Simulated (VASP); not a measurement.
Level of theory: PBE GGA, VASP's PBE PAW potentials (set 64) (plane waves; VASP).

VASP ran on this input.

**KPOINTS**
```
Regular mesh
0
G
6 6 6
0 0 0
```

**INCAR**
```
# general
SYSTEM   =  CsBr
PREC     =  Accurate
ENCUT    =  400
LREAL    =  .False.
LASPH    =  .True.

# electronic loop
EDIFF    =  1E-6
NELM     =  100
ALGO     =  Normal
LMAXMIX  =  4

# smearing
ISMEAR   =  0
SIGMA    =  0.05

# functional
GGA      =  PE

# ions
IBRION   =  2
NSW      =  60
ISIF     =  3
EDIFFG   =  -0.01

# output
LWAVE    =  .False.
LCHARG   =  .False.
```

File POSCAR:
```
CsBr
1
    4.2900000000     0.0000000000     0.0000000000
    0.0000000000     4.2900000000     0.0000000000
    0.0000000000     0.0000000000     4.2900000000
Cs Br
1 1
Direct
  0.0000000000   0.0000000000   0.0000000000
  0.5000000000   0.5000000000   0.5000000000
```

POTCAR, in this order: Cs_sv Br (PBE.64 set). Program: vasp_std.

Energy and stress use the plane-wave basis of the starting cell. Unless said otherwise, spin-orbit coupling is left out, though it shifts the bands of the heavy elements here.

Problem. Estimate the energy per atom (σ→0), volume per atom, band gap (on the k-mesh).

Solution. 
- energy per atom (σ→0) = -3.011 eV/atom
- band gap (on the k-mesh) = 4.25 eV
- volume per atom = 42.20 Å³/atom

OSZICAR:
```
...
       N       E                     dE             d eps       ncg     rms          rms(c)
DAV:   1    -0.610926204750E+01   -0.90449E-01   -0.16402E+00   480   0.807E+00    0.133E+00
DAV:   2    -0.603893918304E+01    0.70323E-01   -0.10480E-01   496   0.187E+00    0.537E-01
DAV:   3    -0.602287738533E+01    0.16062E-01   -0.49420E-02   480   0.130E+00    0.210E-01
DAV:   4    -0.602243303935E+01    0.44435E-03   -0.17265E-03   508   0.266E-01    0.636E-02
DAV:   5    -0.602242212779E+01    0.10912E-04   -0.12676E-04   516   0.732E-02    0.345E-02
DAV:   6    -0.602242281048E+01   -0.68269E-06   -0.97496E-06   540   0.252E-02
   3 F= -.60224228E+01 E0= -.60224228E+01  d E =-.168054E-01
```

The compound is CsBr in the CsCl type structure. This run relaxes it. Symmetry was kept, so distortions that lower it aren't found.
